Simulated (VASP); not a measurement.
Level of theory: AM05 GGA, VASP's PBE PAW potentials (set 64) (plane waves; VASP).

The input files of a VASP run:

File POSCAR:
```
YN
1.0
  0.0000000000   2.4522733107   2.4522733107
  2.4522733107   0.0000000000   2.4522733107
  2.4522733107   2.4522733107   0.0000000000
Y N
1 1
Cartesian
  0.0000000000   0.0000000000   0.0000000000
  2.4522733107   2.4522733107   2.4522733107
```

### KPOINTS
```
Automatic mesh
0
Gamma
9 9 9
0 0 0
```

### INCAR
```
SYSTEM = YN
PREC = Accurate; ENCUT = 520; LREAL = F
LASPH = T
EDIFF = 1E-7; NELM = 100; ALGO = Normal
LMAXMIX = 4
ISMEAR = 0; SIGMA = 0.05
GGA = AM
ISIF = 2
LWAVE = F; LCHARG = F
```

POTCAR, in this order: Y_sv N (PBE.64 set). Program: vasp_std.

Question: What will the output report for the number of irreducible k-points (NKPTS), largest plane-wave count, number of space-group operations, FFT grid (NGX, NGY, NGZ)?

Answer: 
```json
{
  "number of irreducible k-points (NKPTS)": "35",
  "largest_plane_wave_count": "821",
  "number_of_space_group_operations": "48",
  "FFT grid (NGX, NGY, NGZ)": "28 × 28 × 28"
}
```

The compound is YN in the rock salt structure. This cell is one point of a volume scan, at 1.03 of the reference volume.
